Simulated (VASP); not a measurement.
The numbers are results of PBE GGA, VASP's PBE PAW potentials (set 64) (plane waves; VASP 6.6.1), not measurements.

A VASP calculation is set up with these files.

**INCAR**
```
IBRION  =  2   # conjugate gradients
EDIFF  =  1E-6
ISIF  =  3   # ions, shape and volume
LWAVE  =  F
GGA  =  PE   # PBE
ALGO  =  Normal   # blocked Davidson
SIGMA  =  0.05
LCHARG  =  F
SYSTEM  =  CaB6
LASPH  =  T   # aspherical one-centre terms
NSW  =  40   # most ionic steps
PSTRESS  =  450   # kbar
LREAL  =  F
PREC  =  Accurate
ENCUT  =  620   # plane-wave cut-off (eV)
EDIFFG  =  -0.02   # ionic stop
NELM  =  100
ISMEAR  =  0
```

POSCAR:
```
CaB6
1
    3.8689502504     0.0000000000    -0.0000000000
    0.0000000000     3.8689502504     0.0000000000
    0.0000000000     0.0000000000     3.8689502504
Ca B
1 6
Direct
  0.0000000000   1.0000000000   0.0000000000
  0.8016599483   0.5000000000   0.5000000000
  0.5000000000   0.1983400517   0.5000000000
  0.5000000000   0.8016599483   0.5000000000
  0.1983400517   0.5000000000   0.5000000000
  0.5000000000   0.5000000000   0.8016599483
  0.5000000000   0.5000000000   0.1983400517
```

File KPOINTS:
```
Automatic mesh
0
Gamma
 6 6 6
```

POTCAR, in this order: Ca_sv B (PBE.64 set). Program: vasp_std.

The run wrote:

File OSZICAR:
```
       N       E                     dE             d eps       ncg     rms          rms(c)
DAV:   1     0.209328022180E+03    0.20933E+03   -0.15602E+04   720   0.172E+03
DAV:   2    -0.419434704772E+02   -0.25127E+03   -0.24631E+03   966   0.388E+02
DAV:   3    -0.502009302525E+02   -0.82575E+01   -0.82147E+01  1030   0.709E+01
DAV:   4    -0.504052511560E+02   -0.20432E+00   -0.20419E+00  1174   0.872E+00
DAV:   5    -0.504075636951E+02   -0.23125E-02   -0.23121E-02   976   0.857E-01    0.120E+01
DAV:   6    -0.444098374916E+02    0.59977E+01   -0.99387E+00   912   0.226E+01    0.612E+00
DAV:   7    -0.434163508950E+02    0.99349E+00   -0.69705E+00   952   0.137E+01    0.192E+00
DAV:   8    -0.434424131564E+02   -0.26062E-01   -0.13815E+00  1016   0.770E+00    0.107E+00
DAV:   9    -0.433912181865E+02    0.51195E-01   -0.21019E-01   954   0.263E+00    0.209E-01
DAV:  10    -0.433922070713E+02   -0.98888E-03   -0.21023E-02  1134   0.787E-01    0.156E-01
DAV:  11    -0.433922077690E+02   -0.69774E-06   -0.10334E-03   964   0.236E-01    0.688E-02
DAV:  12    -0.433922228900E+02   -0.15121E-04   -0.92423E-05   890   0.800E-02    0.236E-02
DAV:  13    -0.433922189558E+02    0.39342E-05   -0.68676E-05  1030   0.522E-02    0.398E-03
DAV:  14    -0.433922188798E+02    0.76019E-07   -0.32337E-06   870   0.147E-02
   1 F= -.27126196E+02 E0= -.27125604E+02  d E =-.271262E+02
```

### OUTCAR
```
------------------------ aborting loop because EDIFF is reached ----------------------------------------
  FORCE on cell =-STRESS in cart. coord.  units (eV):
  Direction    XX          YY          ZZ          XY          YZ          ZX
  --------------------------------------------------------------------------------------
  Total       16.3011400     16.3011400     16.3011400     -0.0000000     -0.0000000      0.0000000
  in kB      450.9715277    450.9715277    450.9715277     -0.0000000     -0.0000000      0.0000000
  external PRESSURE =       0.9715277 kB  Pullay stress =     450.0000000 kB
  volume of cell :       57.91
      direct lattice vectors                 reciprocal lattice vectors
     3.868950250  0.000000000  0.000000000     0.258468043  0.000000000  0.000000000
     0.000000000  3.868950250  0.000000000     0.000000000  0.258468043  0.000000000
     0.000000000  0.000000000  3.868950250     0.000000000  0.000000000  0.258468043
 POSITION                                       TOTAL-FORCE (eV/Angst)
 -----------------------------------------------------------------------------------
      0.00000      0.00000      0.00000         0.000000     -0.000000      0.000000
      3.10158      1.93448      1.93448         0.006660      0.000000     -0.000000
      1.93448      0.76737      1.93448         0.000000     -0.006660      0.000000
      1.93448      3.10158      1.93448         0.000000      0.006660     -0.000000
      0.76737      1.93448      1.93448        -0.006660     -0.000000      0.000000
      1.93448      1.93448      3.10158        -0.000000      0.000000      0.006660
      1.93448      1.93448      0.76737         0.000000      0.000000     -0.006660
 -----------------------------------------------------------------------------------
    total drift:                                0.000000     -0.000000     -0.000000
  FREE ENERGIE OF THE ION-ELECTRON SYSTEM (eV)
  ---------------------------------------------------
  free  energy   TOTEN  =       -43.3922188798 eV

  energy  without entropy=      -43.3910342091  energy(sigma->0) =      -43.39162654
  enthalpy is  TOTEN    =       -27.1261964329 eV   P V=       16.2660224470

 reached required accuracy - stopping structural energy minimisation
```
(Selected blocks of OUTCAR.)

OUTCAR:
```
 val. band max:        6.1206672073   @ k =   0.3333   0.0000   0.0000

 cond. band min:       6.1735654343   @ k =   0.3333   0.0000   0.0000


 Fermi energy:         6.1471163155

 k-point     1 :       0.0000    0.0000    0.0000
  band No.  band energies     occupation
      1     -34.2559      2.00000
      2     -15.3015      2.00000
      3     -15.3015      2.00000
      4     -15.3015      2.00000
      5      -9.6174      2.00000
      6      -1.7603      2.00000
      7      -1.0130      2.00000
      8      -1.0130      2.00000
      9      -1.0130      2.00000
     10       0.4155      2.00000
     11       0.4155      2.00000
     12       5.7972      2.00000
     13       5.7972      2.00000
     14       5.7972      2.00000
     15       9.0462      0.00000
     16       9.0462      0.00000
     17       9.0462      0.00000
     18       9.9564      0.00000

 k-point     2 :       0.1667    0.0000    0.0000
  band No.  band energies     occupation
      1     -34.2541      2.00000
      2     -15.3429      2.00000
      3     -15.2967      2.00000
      4     -15.2967      2.00000
      5      -9.4986      2.00000
      6      -2.7105      2.00000
      7      -0.9450      2.00000
      8      -0.9207      2.00000
      9      -0.9207      2.00000
     10       0.5373      2.00000
     11       1.6183      2.00000
     12       4.9508      2.00000
     13       4.9508      2.00000
     14       5.9117      2.00000
     15       7.5325      0.00000
     16       9.9474      0.00000
     17       9.9474      0.00000
     18      10.2045      0.00000

 k-point     3 :       0.3333    0.0000    0.0000
  band No.  band energies     occupation
      1     -34.2506      2.00000
      2     -15.4236      2.00000
      3     -15.2870      2.00000
      4     -15.2870      2.00000
      5      -9.2363      2.00000
      6      -3.8471      2.00000
      7      -0.7811      2.00000
      8      -0.7064      2.00000
      9      -0.7064      2.00000
...
```

The compound is CaB6 in the cab6 structure. It was relaxed first under an external pressure of 45 GPa. The band edges in the log are taken only from the points of the 6×6×6 mesh. Their small separation, about as large as the smearing, doesn't show that the compound has a gap: the bands may meet between these points.
